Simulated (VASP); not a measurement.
An input for the unnamed code (written as the equivalent of a VASP run, and not itself run):

Unnamed-code input:
```yaml
crystal:
  lattice:
    - [1.5484076, -2.6220584, 0.0000000]
    - [1.4447225, 2.5621958, 0.0000000]
    - [0.0000000, 0.0000000, 5.8510064]
  atoms:
    - { symbol: Cd, position: [0.3333330, 0.6666670, 0.2500000] }
    - { symbol: Cd, position: [0.6666670, 0.3333330, 0.7500000] }
kpoints:
  mp_grid: { grid: [14, 14, 6] }
hamiltonian:
  xc: pbe
  pseudopotentials: { kind: paw }
scf:
  occupations: { method: methfessel_paxton, width: 0.1 }
  max_iter: 100
output: { forces: true, stress: true, eigenvalues: true }
```

Task: Write the VASP files for the same calculation (PBE).

Result: Several could match; the one computed here: 
**POSCAR**
```
Cd
11.7020130
  0.1323197666  -0.2240690017   0.0000000000
  0.1234593182   0.2189534200   0.0000000000
  0.0000000000   0.0000000000   0.4999999883
Cd
2
direct
  0.3333330000   0.6666670000   0.2500000000
  0.6666670000   0.3333330000   0.7500000000
```

KPOINTS:
```
Regular mesh
0
Gamma
  14 14 6
```

**INCAR**
```
ALGO  =  Normal
EDIFF  =  1E-7
ENCUT  =  480
GGA  =  PE
ISIF  =  2
ISMEAR  =  1
LASPH  =  .True.
LCHARG  =  .False.
LMAXMIX  =  4
LREAL  =  .False.
LWAVE  =  .False.
NELM  =  100
PREC  =  Accurate
SIGMA  =  0.1
SYSTEM  =  Cd
```

POTCAR, in this order: Cd (PBE.64 set). Program: vasp_std.

Limits of the translation: each code has its own PAW files, so the cut-off isn't converted (ENCUT is set for VASP's; basis.ecutwfc is left out, and the unnamed code then takes the one that its files recommend); the unnamed code stops its SCF on the density residual and VASP on the energy change (EDIFF).

The compound is Cd in the hcp structure. This cell was strained or had an atom moved on purpose.
